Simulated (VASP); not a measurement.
These are PBE GGA, VASP's PBE PAW potentials (set 64) (plane waves; VASP) values and carry that method's errors.

The input files of a VASP run:

### INCAR
```
! general
SYSTEM = MgH2
PREC   = Accurate
ENCUT  = 300
LREAL  = .FALSE.
LASPH  = .TRUE.

! electronic loop
EDIFF  = 1E-6
NELM   = 100
ALGO   = Normal

! smearing
ISMEAR = 0
SIGMA  = 0.01

! functional
GGA    = PE

! ions
ISIF   = 2

! output
LWAVE  = .FALSE.
LCHARG = .FALSE.
```

**POSCAR**
```
MgH2
1.0
  4.4766900000   0.0000000000   0.0000000000
  0.0000000000   4.4766900000   0.0000000000
  0.0000000000   0.0000000000   2.9925400000
Mg H
2 4
direct
  0.4992970000   0.4970810000   0.5004380000
 -0.0057550000  -0.0046300000   0.0073510000
  0.6917200000   0.6971020000   0.0013220000
  0.3052760000   0.3067530000  -0.0035220000
  0.8062960000   0.2012580000   0.5043140000
  0.2031660000   0.8024350000   0.4900970000
```

KPOINTS:
```
Automatic
0
gamma
7 7 10
0 0 0
```

POTCAR, in this order: Mg H (PBE.64 set). Program: vasp_std.

Task: Predict the energy per atom (σ→0), largest force.

Result: 
```json
{
 "energy per atom (σ→0)": "-2.929 eV/atom",
 "largest_force": "0.258 eV/Å"
}
```

### OSZICAR
```
...
DAV:   5    -0.187629730159E+02   -0.24188E-05   -0.24187E-05  5056   0.278E-02    0.647E+00
DAV:   6    -0.178827117540E+02    0.88026E+00   -0.67386E-01  4184   0.492E+00    0.339E+00
DAV:   7    -0.175670912277E+02    0.31562E+00   -0.94236E-01  4888   0.624E+00    0.510E-01
DAV:   8    -0.175755111726E+02   -0.84199E-02   -0.18697E-02  4344   0.105E+00    0.959E-02
DAV:   9    -0.175753957990E+02    0.11537E-03   -0.81814E-04  6176   0.207E-01    0.207E-02
DAV:  10    -0.175754225176E+02   -0.26719E-04   -0.46403E-05  4488   0.552E-02    0.101E-02
DAV:  11    -0.175754221300E+02    0.38757E-06   -0.98802E-06  5096   0.191E-02
   1 F= -.17575422E+02 E0= -.17575422E+02  d E =-.270518E-44
```

The structure comes from a computed database's MgH2 entry; how it stands against other phases isn't given here. The cell was not relaxed at this level, atoms are displaced from their ideal sites.
